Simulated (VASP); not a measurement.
VASP runs on NiO (rock salt, AFM-II order) share one base input (PBE GGA, plane waves, VASP's PBE PAW potentials (set 64)) and change the settings named in each case.

### KPOINTS
```
Automatic
0
G
  8 8 8
```

**INCAR**
```
ALGO=Normal
EDIFF=1E-7
ENCUT=700
GGA=PE
ISIF=2
ISMEAR=0
ISPIN=2
LASPH=.True.
LCHARG=.False.
LMAXMIX=4
LORBIT=10
LREAL=.False.
LWAVE=.False.
MAGMOM=2.0 -2.0 2*0.0
NELM=100
PREC=Accurate
SIGMA=0.05
SYSTEM=NiO
```

POSCAR:
```
NiO
4.180
  1.0000000000   0.5000000000   0.5000000000
  0.5000000000   1.0000000000   0.5000000000
  0.5000000000   0.5000000000   1.0000000000
Ni O
2 2
Cart
  0.0000000000   0.0000000000   0.0000000000
  1.0000000000   1.0000000000   1.0000000000
  0.5000000000   0.5000000000   0.5000000000
  1.5000000000   1.5000000000   1.5000000000
```

POTCAR, in this order: Ni O (PBE.64 set). Program: vasp_std.

```tsv
change	P (GPa)	electronic steps
base run	1.40	17
LOPTICS = .TRUE., NBANDS = 17, NEDOS = 601	1.39	17
LOPTICS = .TRUE., NBANDS = 18, NEDOS = 601	1.41	17
LOPTICS = .TRUE., NBANDS = 20, NEDOS = 601	1.40	17
LOPTICS = .TRUE., NBANDS = 24, NEDOS = 601	1.38	17
LOPTICS = .TRUE., NBANDS = 32, NEDOS = 601	1.35	16
LOPTICS = .TRUE., NBANDS = 48, NEDOS = 601	1.32	15
LOPTICS = .TRUE., NBANDS = 80, NEDOS = 601	1.35	15
```

The compound is NiO in the rock salt, AFM-II order structure. The cell was not relaxed at this level. Extra empty bands do not enter the ground-state density of this gapped crystal, so the small differences in pressure between the rows are numerical scatter, not a physical effect of NBANDS or LOPTICS.
